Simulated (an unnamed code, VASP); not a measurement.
# Cross-check of Ge24PH11 (Ge(100), buckled dimers) between VASP and the unnamed code, part 2 of 2

Wanted: the spread between two codes on one cell, functional and k mesh.

VASP 6.6.1 and the unnamed code.

So far: Starting point; the unnamed code: single point, RPBE.

### Step 3. VASP: single point, RPBE

Level of this step: RPBE; plane waves and PAW (Ge, H, P) (VASP).

The same cell, functional, mesh and smearing now go to VASP, with its own data sets and cutoff.

Lines of VASP's logs that name or quote its potential files are left out.

INCAR reads:

```
SYSTEM = Ge24PH11
PREC = Normal
ENCUT = 300
EDIFF = 1E-05
NELM = 120
ISMEAR = 0
SIGMA = 0.05
LREAL = Auto
ALGO = Fast
GGA = RP
NBANDS = 88
LORBIT = 11
LWAVE = .FALSE.
LCHARG = .FALSE.
KPAR = 4
NCORE = 2
IDIPOL = 3
LDIPOL = .TRUE.
DIPOL = 0.5 0.5 0.453
ISYM = 0
```

POSCAR reads:

```
Ge24PH11
1.0
    8.0893015768      0.0000000000      0.0000000000
    0.0000000000      8.0893015768      0.0000000000
    0.0000000000      0.0000000000     25.8841345353
Ge H P
24 11 1
Direct
    0.0000000000      0.0000000000      0.3297935300
    0.5000000000      0.0000000000      0.3297935300
    0.0000000000      0.5000000000      0.3297935300
    0.5000000000      0.5000000000      0.3297935300
    0.2500000000      0.0000000000      0.3850397200
    0.7500000000      0.0000000000      0.3850397200
    0.2500000000      0.5000000000      0.3850397200
    0.7500000000      0.5000000000      0.3850397200
    0.2499388052      0.2493811037      0.4381847233
    0.7499492161      0.2495437701      0.4378004511
    0.2500130299      0.7493046649      0.4428291978
    0.7499118515      0.7514458087      0.4425413966
    0.9987269144      0.2525568162      0.4915635277
    0.5011307853      0.2526484987      0.4915302585
    0.9994105303      0.7532891583      0.4999091628
    0.5005537695      0.7534707582      0.4999525456
    0.0175641324      0.0127023944      0.5535661207
    0.4830387228      0.0129136142      0.5535460296
    0.9821492161      0.4908515560      0.5517210912
    0.5178102595      0.4909207811      0.5516931203
    0.2503113884      0.0779587265      0.6178848486
    0.7503694445      0.1276953854      0.5832952854
    0.2500183949      0.3897206587      0.5893746145
    0.7499303648      0.4280575773      0.6161160000
    0.0000000000      0.1408774300      0.2897527800
    0.0000000000      0.8591225700      0.2897527800
    0.5000000000      0.1408774300      0.2897527800
    0.5000000000      0.8591225700      0.2897527800
    0.0000000000      0.6408774300      0.2897527800
    0.0000000000      0.3591225700      0.2897527800
    0.5000000000      0.6408774300      0.2897527800
    0.5000000000      0.3591225700      0.2897527800
    0.2499491583      0.4087999123      0.7183489539
    0.3844901609      0.6220558405      0.6899540932
    0.1154122193      0.6220601539      0.6899532411
    0.2499636090      0.5187860767      0.6754793994
```

KPOINTS reads:

```
Automatic mesh
0
Gamma
3 3 1
0 0 0
```

PAW data sets: Ge, H and P (PBE family, release 64).

Run with:

```bash
> mpirun -np 8 vasp_std
```

Numbers of over 12 decimals in the logs are rounded to 6 here.

The program printed:

```text
[banner, memory and clock lines left out]
running    8 mpi-ranks, on    1 nodes
[...]
|                                                                             |
|               ----> ADVICE to this user running VASP <----                  |
|                                                                             |
|     You enforced a specific xc type in the INCAR file but a different       |
|     [... a line on the potential file left out ...]
|     I HOPE YOU KNOW WHAT YOU ARE DOING!                                     |
|                                                                             |

 LDA part: xc-table for (Slater+PW92), standard interpolation
 POSCAR, INCAR and KPOINTS ok, starting setup
[...]
entering main loop
       N       E                     dE             d eps       ncg     rms          rms(c)
DAV:   1     0.481551896234E+03    0.48155E+03   -0.25894E+04   880   0.595E+02
DAV:   2    -0.762456247298E+02   -0.55780E+03   -0.53284E+03  1224   0.142E+02
DAV:   3    -0.139129782904E+03   -0.62884E+02   -0.62047E+02  1048   0.517E+01
DAV:   4    -0.140966811132E+03   -0.18370E+01   -0.18287E+01  1192   0.990E+00
[...]
RMM:  21    -0.137228067427E+03   -0.39893E-04   -0.29536E-06   791   0.266E-03    0.442E-04
RMM:  22    -0.137228078105E+03   -0.10678E-04   -0.66356E-07   621   0.186E-03    0.293E-04
RMM:  23    -0.137228082138E+03   -0.40332E-05   -0.29213E-07   579   0.173E-03
   1 F= -.13722808E+03 E0= -.13722808E+03  d E =-.303360E-07
```

Parts of OUTCAR (step 3):

```text
  Total        8.2555243     16.7199036      4.2745116     -0.0011552      0.4201330     -0.0013521
  in kB        7.8090740     15.8157085      4.0433504     -0.0010927      0.3974126     -0.0012790
  external PRESSURE =       9.2227110 kB  Pullay stress =       0.0000000 kB

 POSITION                                       TOTAL-FORCE (eV/Angst)
 -----------------------------------------------------------------------------------
      0.00000      0.00000      8.53642        -0.015663     -0.111837     -0.050892
      4.04465      0.00000      8.53642         0.017113     -0.111277     -0.050924
      0.00000      4.04465      8.53642         0.008290      0.111127     -0.053789
      4.04465      4.04465      8.53642        -0.007172      0.109306     -0.053729
      2.02233      0.00000      9.96642        -0.000234     -0.320233     -0.295411
      6.06698      0.00000      9.96642         0.000071     -0.267043     -0.422512
      2.02233      4.04465      9.96642        -0.000263      0.244182     -0.309014
      6.06698      4.04465      9.96642         0.000666      0.300879     -0.297700
      2.02183      2.01732     11.34203        -0.002121     -0.011045     -0.047223
      6.06657      2.01863     11.33209         0.000865      0.031364     -0.029769
      2.02243      6.06135     11.46225         0.000682      0.016540     -0.031923
      6.06626      6.07867     11.45480         0.002747     -0.000334     -0.009428
      8.07900      2.04301     12.72370        -0.026457     -0.022980      0.064362
      4.05380      2.04375     12.72284         0.026369     -0.021855      0.064130
[...]
-----------------------------------------------------------------------------------
    total drift:                               -0.012472     -0.022913     -0.072468

  FREE ENERGIE OF THE ION-ELECTRON SYSTEM (eV)
  ---------------------------------------------------
  free  energy   TOTEN  =      -137.2280821385 eV

  energy  without entropy=     -137.2280821082  energy(sigma->0) =     -137.22808212

[... 3 further parts left out ...]
[key lines of the parts left out:]
E-fermi :  -1.3622
```

### Step 4. Differences

Known differences besides the potentials themselves: the data sets hold 352 valence electrons in the unnamed code (default PAW (the set named soft_2) files) and 112 in VASP; the cutoff is 420 eV in the unnamed code and 300 eV in VASP (PREC = Normal, projectors in real space); the unnamed code makes its cores anew for this functional, VASP keeps those of its PBE data sets; VASP leaves aspherical gradient terms in its spheres out (LASPH is not set), the unnamed code keeps them. Total energies have different zeros and are not compared.

The two programs side by side:

| quantity | unnamed code | VASP | difference |
| --- | --- | --- | --- |
| gap on the k mesh (eV) | 0.371 | 0.355 | +0.016 |

Forces on 10 of the 36 atoms, those with the largest forces and the largest differences (eV/Å; atoms numbered as in POSCAR):

```csv
atom,"unnamed code x, y, z","VASP x, y, z"
Ge1,"-0.016, -0.111, -0.285","-0.016, -0.112, -0.051"
Ge3,"0.008, 0.109, -0.288","0.008, 0.111, -0.054"
Ge4,"-0.008, 0.107, -0.288","-0.007, 0.109, -0.054"
Ge5,"-0.001, -0.300, -0.287","0.000, -0.320, -0.295"
Ge6,"0.000, -0.248, -0.411","0.000, -0.267, -0.423"
Ge8,"0.000, 0.279, -0.291","0.001, 0.301, -0.298"
H25,"0.003, 0.271, 0.204","0.003, 0.430, 0.054"
H27,"-0.003, 0.271, 0.204","-0.003, 0.430, 0.054"
H30,"-0.006, -0.270, 0.204","-0.006, -0.428, 0.054"
H32,"0.006, -0.270, 0.204","0.007, -0.427, 0.054"
```

The forces differ by 76 meV/Å r.m.s., which is 50.4 % of the r.m.s. force of 0.15 eV/Å (both taken over all components). A gap on the mesh is an upper bound, since the band edges may lie between its points.

### Step 5. Other set-ups

Further runs change the set-up of one program: the unnamed code's method, potentials or start, or VASP's data sets, cutoff or form of LDA. The table gives the unnamed code less VASP for each quantity, since a change that brings one quantity closer may part another.

```
                                        run  r.m.s. force difference (meV/Å)  gap on the k mesh (eV)
                                   as above                               76                   0.016
                       cores kept as stored                               77                   0.016
  unnamed's larger PAW set (cutoff 1000 eV)                               82                   0.019
norm-conserving potentials (cutoff 1061 eV)                               68                   0.013
```

Wall times of the further runs, in the table's order: the unnamed code 52 s, the unnamed code 3.2 min and the unnamed code 3.5 min, on 8 threads of Arm Neoverse V1, shared host.

### Step 6. What came out

- r.m.s. force difference (single point, RPBE): 76 meV/Å

The r.m.s. force difference is 76 meV/Å (single point, RPBE), beyond the 12 meV/Å picked in this series as the mark of a large difference. For single point, RPBE, no further run moves any of the tabulated differences by more than a quarter of its size. How closely two codes agree says nothing of how well the functional describes the real material.

[Lines on the potential files, build, host, timing and source positions are cut from VASP's logs without a mark.]

[Logs are printed without paths, hosts, clocks, repeated set-up lines and the standing remarks that a program may print on its own settings, such as how far it seeks lower states.]

[Hosts, paths, dates, database ids (printed as entryN), source tags and the programs' standing remarks are cut or masked in the printed files.]
